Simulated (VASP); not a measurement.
These are vdW-DF-cx, VASP's PBE PAW potentials (set 64) (plane waves; VASP) values and carry that method's errors.

The input files of a VASP run:

**INCAR**
```
! general
SYSTEM   = ZnF2
PREC     = Accurate
ENCUT    = 520
LREAL    = .False.
LASPH    = .True.

! electronic loop
EDIFF    = 1E-6
NELM     = 100
ALGO     = Normal
LMAXMIX  = 4

! smearing
ISMEAR   = 0
SIGMA    = 0.05

! functional
GGA      = CX
LUSE_VDW = .True.
AGGAC    = 0.0

! ions
IBRION   = 2
NSW      = 60
ISIF     = 3
EDIFFG   = -0.02

! output
LWAVE    = .False.
LCHARG   = .False.
```

### POSCAR
```
ZnF2
1.0
  4.7138815176   0.0000000000   0.0000000000
  0.0000000000   4.7138815176   0.0000000000
  0.0000000000   0.0000000000   3.1398455168
Zn F
2 4
Cartesian
  4.7138815176   4.7138815176   0.0000000000
  2.3569407588   2.3569407588   1.5699227584
  1.4291032846   1.4291032846   0.0000000000
  3.7860440434   0.9278374742   1.5699227584
  0.9278374742   3.7860440434   1.5699227584
  3.2847782330   3.2847782330   3.1398455168
```

**KPOINTS**
```
Automatic mesh
0
Gamma
4 4 6
0 0 0
```

POTCAR, in this order: Zn F (PBE.64 set). Program: vasp_std.

What VASP printed:

### OSZICAR
```
       N       E                     dE             d eps       ncg     rms          rms(c)
DAV:   1     0.614309195527E+03    0.61431E+03   -0.27705E+04  1496   0.229E+03
DAV:   2     0.535212017043E+02   -0.56079E+03   -0.53732E+03  1682   0.536E+02
DAV:   3    -0.106254921232E+02   -0.64147E+02   -0.63805E+02  1705   0.194E+02
DAV:   4    -0.119651528153E+02   -0.13397E+01   -0.13382E+01  1691   0.301E+01
DAV:   5    -0.119775878179E+02   -0.12435E-01   -0.12435E-01  1719   0.280E+00    0.143E+01
DAV:   6    -0.943917072175E+01    0.25384E+01   -0.75628E+00  2362   0.464E+01    0.894E+00
DAV:   7    -0.956346801155E+01   -0.12430E+00   -0.21540E+00  1516   0.105E+01    0.548E+00
DAV:   8    -0.960313563000E+01   -0.39668E-01   -0.72618E-01  2347   0.189E+01    0.193E+00
DAV:   9    -0.953697100480E+01    0.66165E-01   -0.23297E-01  2561   0.151E+01    0.250E-01
DAV:  10    -0.954201052845E+01   -0.50395E-02   -0.62872E-02  2190   0.304E+00    0.252E-01
DAV:  11    -0.954157933846E+01    0.43119E-03   -0.53565E-03  2213   0.138E+00    0.110E-01
DAV:  12    -0.954170756632E+01   -0.12823E-03   -0.21544E-03  1693   0.406E-01    0.447E-02
DAV:  13    -0.954167325700E+01    0.34309E-04   -0.13390E-04  2034   0.154E-01    0.135E-02
DAV:  14    -0.954167267228E+01    0.58472E-06   -0.15872E-05  2221   0.773E-02    0.808E-03
DAV:  15    -0.954167199761E+01    0.67467E-06   -0.57117E-06  1657   0.314E-02
   1 F= -.95416720E+01 E0= -.95416720E+01  d E =-.954167E+01
       N       E                     dE             d eps       ncg     rms          rms(c)
DAV:   1    -0.969808662873E+01   -0.15641E+00   -0.26299E+00  1847   0.234E+01    0.303E+00
DAV:   2    -0.955896295342E+01    0.13912E+00   -0.51100E-01  1813   0.833E+00    0.909E-01
DAV:   3    -0.954825097636E+01    0.10712E-01   -0.16695E-02  1663   0.421E+00    0.490E-01
DAV:   4    -0.954505495269E+01    0.31960E-02   -0.52707E-03  2431   0.147E+00    0.102E-01
DAV:   5    -0.954510771103E+01   -0.52758E-04   -0.20045E-03  1565   0.465E-01    0.302E-02
DAV:   6    -0.954510062549E+01    0.70855E-05   -0.51536E-05  1866   0.140E-01    0.101E-02
DAV:   7    -0.954510541591E+01   -0.47904E-05   -0.13496E-05  2076   0.399E-02    0.384E-03
DAV:   8    -0.954510532623E+01    0.89675E-07   -0.23016E-06  1006   0.147E-02
   2 F= -.95451053E+01 E0= -.95451053E+01  d E =-.343333E-02
       N       E                     dE             d eps       ncg     rms          rms(c)
DAV:   1    -0.955730268176E+01   -0.12197E-01   -0.19987E-01  1847   0.640E+00    0.841E-01
DAV:   2    -0.954661613905E+01    0.10687E-01   -0.40183E-02  1804   0.233E+00    0.249E-01
DAV:   3    -0.954581674583E+01    0.79939E-03   -0.12553E-03  1671   0.114E+00    0.133E-01
DAV:   4    -0.954557380464E+01    0.24294E-03   -0.43346E-04  2425   0.408E-01    0.283E-02
DAV:   5    -0.954557710083E+01   -0.32962E-05   -0.14381E-04  1586   0.140E-01    0.824E-03
DAV:   6    -0.954557674552E+01    0.35531E-06   -0.49920E-06  1603   0.498E-02
   3 F= -.95455767E+01 E0= -.95455767E+01  d E =-.390475E-02
```

OUTCAR:
```
------------------------ aborting loop because EDIFF is reached ----------------------------------------
  FORCE on cell =-STRESS in cart. coord.  units (eV):
  Direction    XX          YY          ZZ          XY          YZ          ZX
  --------------------------------------------------------------------------------------
  Total        0.0058209      0.0058209     -0.0028651     -0.0000000      0.0000000      0.0000000
  in kB        0.1320977      0.1320977     -0.0650200     -0.0000000      0.0000000      0.0000000
  external PRESSURE =       0.0663918 kB  Pullay stress =       0.0000000 kB
  volume of cell :       70.60
      direct lattice vectors                 reciprocal lattice vectors
     4.731206082  0.000000000  0.000000000     0.211362596 -0.000000000  0.000000000
     0.000000000  4.731206082  0.000000000     0.000000000  0.211362596  0.000000000
     0.000000000  0.000000000  3.153998257     0.000000000  0.000000000  0.317057880
 POSITION                                       TOTAL-FORCE (eV/Angst)
 -----------------------------------------------------------------------------------
      0.00000      0.00000      0.00000         0.000000     -0.000000      0.000000
      2.36560      2.36560      1.57700        -0.000000     -0.000000      0.000000
      1.43413      1.43413      0.00000         0.008512      0.008512      0.000000
      3.79973      0.93147      1.57700         0.008512     -0.008512      0.000000
      0.93147      3.79973      1.57700        -0.008512      0.008512      0.000000
      3.29707      3.29707      0.00000        -0.008512     -0.008512     -0.000000
 -----------------------------------------------------------------------------------
    total drift:                                0.000000      0.000000     -0.000000
  FREE ENERGIE OF THE ION-ELECTRON SYSTEM (eV)
  ---------------------------------------------------
  free  energy   TOTEN  =        -9.5455767455 eV

  energy  without entropy=       -9.5455767455  energy(sigma->0) =       -9.54557675

 reached required accuracy - stopping structural energy minimisation
```
(Selected blocks of OUTCAR.)

File CONTCAR:
```
ZnF2
   1.00000000000000
     4.7312060820957473    0.0000000000000000    0.0000000000000000
     0.0000000000000000    4.7312060820957473    0.0000000000000000
     0.0000000000000000    0.0000000000000000    3.1539982565445257
  Zn              F
     2     4
Direct
     0.0000000000000000    0.0000000000000000    0.0000000000000000
     0.5000000000000000    0.5000000000000000    0.5000000000000000
     0.3031217467432822    0.3031217467432822    0.0000000000000000
     0.8031217467432822    0.1968782532567178    0.5000000000000000
     0.1968782532567178    0.8031217467432822    0.5000000000000000
     0.6968782532567178    0.6968782532567178    0.0000000000000000
```

The compound is ZnF2 in the rutile structure. This run relaxes it. Symmetry was kept, so distortions that lower it aren't found.
